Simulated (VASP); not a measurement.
These are PBEsol GGA, VASP's PBE PAW potentials (set 64) (plane waves; VASP 6.6.1) values and carry that method's errors.

Input for VASP

POSCAR:
```
HgSe(110) slab
1
    6.1459242970     0.0000000000     0.0000000000
    0.0000000000     4.3458245150     0.0000000000
    0.0000000000     0.0000000000    28.2001167358
Hg Se
6 6
Direct
  0.9469821558   0.0000000000   0.6728197024
  0.5191801812   0.5000000000   0.6211885247
  0.0083181480   0.0000000000   0.5352527983
  0.5083181480   0.5000000000   0.4647472017
  0.0191801812   0.0000000000   0.3788114753
  0.4469821558   0.5000000000   0.3271802976
  0.2658438043   0.0000000000   0.6124745084
  0.7519454754   0.5000000000   0.6995403936
  0.2577302354   0.0000000000   0.4586587291
  0.7577302354   0.5000000000   0.5413412709
  0.2519454754   0.0000000000   0.3004596064
  0.7658438043   0.5000000000   0.3875254916
```

File KPOINTS:
```
K-points
0
G
  4 5 1
```

INCAR:
```
NELM = 100   # most electronic steps
LWAVE = .FALSE.
LORBIT = 11   # lm-projected
EDIFF = 1E-6
LDIPOL = .TRUE.
DIPOL = 0.5 0.5 0.5
SYSTEM = HgSe(110) slab
LASPH = .TRUE.   # aspherical one-centre terms
PREC = Normal
LVHAR = .TRUE.
ISMEAR = 0
LCHARG = .FALSE.
LREAL = .FALSE.   # projection in real space or not
ALGO = Normal   # blocked Davidson
ENCUT = 400
GGA = PS   # PBEsol
NELMIN = 4
SIGMA = 0.05
LMAXMIX = 6   # l cut-off of mixed one-centre charges
IDIPOL = 3
```

POTCAR, in this order: Hg Se (PBE.64 set). Program: vasp_std. Read from the step before: WAVECAR.

Output of the run:

OUTCAR:
```
 ion  position               nearest neighbor table
   1  0.947  0.000  0.673-   8 2.59   8 2.59   7 2.60   2 3.71   2 3.71
   2  0.519  0.500  0.621-   8 2.63   7 2.68   7 2.68  10 2.69   1 3.71   1 3.71
   3  0.008  0.000  0.535-   9 2.65  10 2.67  10 2.67   7 2.69
   4  0.508  0.500  0.465-  10 2.65   9 2.67   9 2.67  12 2.69
   5  0.019  0.000  0.379-  11 2.63  12 2.68  12 2.68   9 2.69   6 3.71   6 3.71
   6  0.447  0.500  0.327-  11 2.59  11 2.59  12 2.60   5 3.71   5 3.71
   7  0.266  0.000  0.612-   1 2.60   2 2.68   2 2.68   3 2.69
   8  0.752  0.500  0.700-   1 2.59   1 2.59   2 2.63
   9  0.258  0.000  0.459-   3 2.65   4 2.67   4 2.67   5 2.69
  10  0.758  0.500  0.541-   4 2.65   3 2.67   3 2.67   2 2.69
  11  0.252  0.000  0.300-   6 2.59   6 2.59   5 2.63
  12  0.766  0.500  0.388-   6 2.60   5 2.68   5 2.68   4 2.69
  LATTYP: Found a simple orthorhombic cell.
 ALAT       =     4.3458245150
 B/A-ratio  =     1.4142136379
 C/A-ratio  =     6.4890141418
 Subroutine PRICEL returns:
 Original cell was already a primitive cell.
 Subroutine GETGRP returns: Found  4 space group operations
The static configuration has the point symmetry C_1h.
 The point group associated with its full space group is C_2v.
The dynamic configuration has the point symmetry C_1h.
 Subroutine INISYM returns: Found  4 space group operations
 Subroutine IBZKPT returns following result:
...
```

### OSZICAR
```
       N       E                     dE             d eps       ncg     rms          rms(c)
DAV:   1    -0.281601596496E+02   -0.28160E+02   -0.12901E-05  1232   0.116E-02    0.440E-03
DAV:   2    -0.281601589276E+02    0.72203E-06   -0.26354E-06   984   0.725E-03    0.224E-03
DAV:   3    -0.281601588184E+02    0.10913E-06   -0.72431E-07   776   0.276E-03    0.959E-04
DAV:   4    -0.281601588272E+02   -0.88039E-08   -0.12274E-07   704   0.133E-03
   1 F= -.28160159E+02 E0= -.28160109E+02  d E =-.994222E-04
```

File OUTCAR:
```
------------------------ aborting loop because EDIFF is reached ----------------------------------------
  FORCE on cell =-STRESS in cart. coord.  units (eV):
  Direction    XX          YY          ZZ          XY          YZ          ZX
  --------------------------------------------------------------------------------------
  Total       -0.6230711     -1.5874080      0.1147160      0.0000000      0.0000000      0.0000000
  in kB       -1.3253724     -3.3766719      0.2440194      0.0000000      0.0000000      0.0000000
  external PRESSURE =      -1.4860083 kB  Pullay stress =       0.0000000 kB
  volume of cell :      753.20
      direct lattice vectors                 reciprocal lattice vectors
     6.145924297  0.000000000  0.000000000     0.162709456  0.000000000  0.000000000
     0.000000000  4.345824515  0.000000000     0.000000000  0.230105932  0.000000000
     0.000000000  0.000000000 28.200116736     0.000000000  0.000000000  0.035460846
 POSITION                                       TOTAL-FORCE (eV/Angst)
 -----------------------------------------------------------------------------------
      5.82008      0.00000     18.97359        -0.011831      0.000000     -0.025657
      3.19084      2.17291     17.51759        -0.065531      0.000000      0.118075
      0.05112      0.00000     15.09419        -0.000300      0.000000     -0.057781
      3.12408      2.17291     13.10593        -0.000300      0.000000      0.057781
      0.11788      0.00000     10.68253        -0.065531      0.000000     -0.118075
      2.74712      2.17291      9.22652        -0.011831      0.000000      0.025657
      1.63386      0.00000     17.27185         0.090450      0.000000     -0.009700
      4.62140      2.17291     19.72712        -0.042108      0.000000      0.014866
      1.58399      0.00000     12.93423         0.029321      0.000000      0.120517
      4.65695      2.17291     15.26589         0.029321      0.000000     -0.120517
      1.54844      0.00000      8.47300        -0.042108      0.000000     -0.014866
      4.70682      2.17291     10.92826         0.090450      0.000000      0.009700
 -----------------------------------------------------------------------------------
    total drift:                                0.001781     -0.000000     -0.000001
  FREE ENERGIE OF THE ION-ELECTRON SYSTEM (eV)
  ---------------------------------------------------
  free  energy   TOTEN  =       -28.1601588272 eV

  energy  without entropy=      -28.1600594050  energy(sigma->0) =      -28.16010912

 total charge

# of ion       s       p       d       tot
------------------------------------------
    1        0.762   0.362   9.365  10.488
    2        0.709   0.392   9.378  10.479
    3        0.708   0.389   9.381  10.477
    4        0.708   0.389   9.381  10.477
    5        0.709   0.392   9.378  10.479
    6        0.762   0.362   9.365  10.488
    7        1.465   2.283   0.033   3.781
    8        1.475   2.258   0.031   3.764
    9        1.466   2.279   0.033   3.777
   10        1.466   2.279   0.033   3.777
   11        1.475   2.258   0.031   3.764
   12        1.465   2.283   0.033   3.781
--------------------------------------------------
tot         13.168  15.925  56.441  85.533
```
(Selected blocks of OUTCAR.)

This is a static run at fixed geometry. Its electronic steps converged, but forces of up to 0.135 eV/Å remain, so the slab is not fully relaxed.

The cell is a thin slab with vacuum, built from HgSe (zinc blende): (110) face.
